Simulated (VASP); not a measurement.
**From VASP inputs to the unnamed code: LaBi (distorted rocksalt)**

INCAR

```
EDIFF = 1E-7
ISIF = 2
NELM = 120
LASPH = .TRUE.
NBANDS = 20
SIGMA = 0.02
LWAVE = .FALSE.
PREC = Accurate
GGA = PS
ENCUT = 520
IBRION = -1
LCHARG = .FALSE.
LREAL = .FALSE.
ISMEAR = -1
NSW = 0
```

KPOINTS

```
KPOINTS created by Atomic Simulation Environment
0
Gamma
6 6 6
0 0 0
```

POSCAR

```
La Bi
 1.0000000000000000
    -0.0159000000000000    3.4235000000000002    3.3443999999999998
     3.2374000000000001   -0.0138000000000000    3.3422999999999998
     3.1259999999999999    3.3100000000000001    0.0976000000000000
 La  Bi
   1   1
Cartesian
  0.2769423600000000  3.4965296000000001  3.1724756500000000
  3.0028358100000001  3.3943223500000004  3.2175024299999997
```

VASP ran with the recommended PBE PAW datasets (26 valence electrons in the cell).

Problem. Translate these files to an unnamed-code input.

Solution. 

```yaml
crystal:
  lattice:
    - [-0.0159, 3.4235, 3.3444]
    - [3.2374, -0.0138, 3.3423]
    - [3.126, 3.31, 0.0976]
  atoms:
    - { symbol: La, position: [0.9386, 0.0075, 0.0856] }
    - { symbol: Bi, position: [0.5051, 0.4425, 0.5049] }
kpoints:
  mp_grid: { grid: [6, 6, 6] }
hamiltonian:
  xc: pbesol
scf:
  occupations: { method: fermi_dirac, width: 0.02 }
  n_extra_bands: 4
output:
  forces: true
  stress: true
  eigenvalues: true
```

Other inputs would serve too.

```json
{"": "gap between bands v and c on the k mesh", "VASP": "-0.18 eV (bands overlap: a metal)", "unnamed code": "-0.17 eV (bands overlap: a metal)"}
{"": "least direct gap on the k mesh", "VASP": "0.17 eV", "unnamed code": "0.17 eV"}
{"": "pressure", "VASP": "4.8 GPa", "unnamed code": "4.9 GPa"}
{"": "largest force", "VASP": "4.02 eV/Å", "unnamed code": "4.02 eV/Å"}
```

Datasets and cutoffs are each program's own. VASP's cell holds 26 valence electrons and the unnamed code's 26. The unnamed code's stress includes a Pulay correction; VASP's doesn't.

Timing: the PBEsol single point behind this (2 atoms in its input) needed 74 s of wall time on one MPI rank of Intel Xeon 6975P-C. Command: `mpirun -np 1 vasp_std`. The host was shared with other jobs.
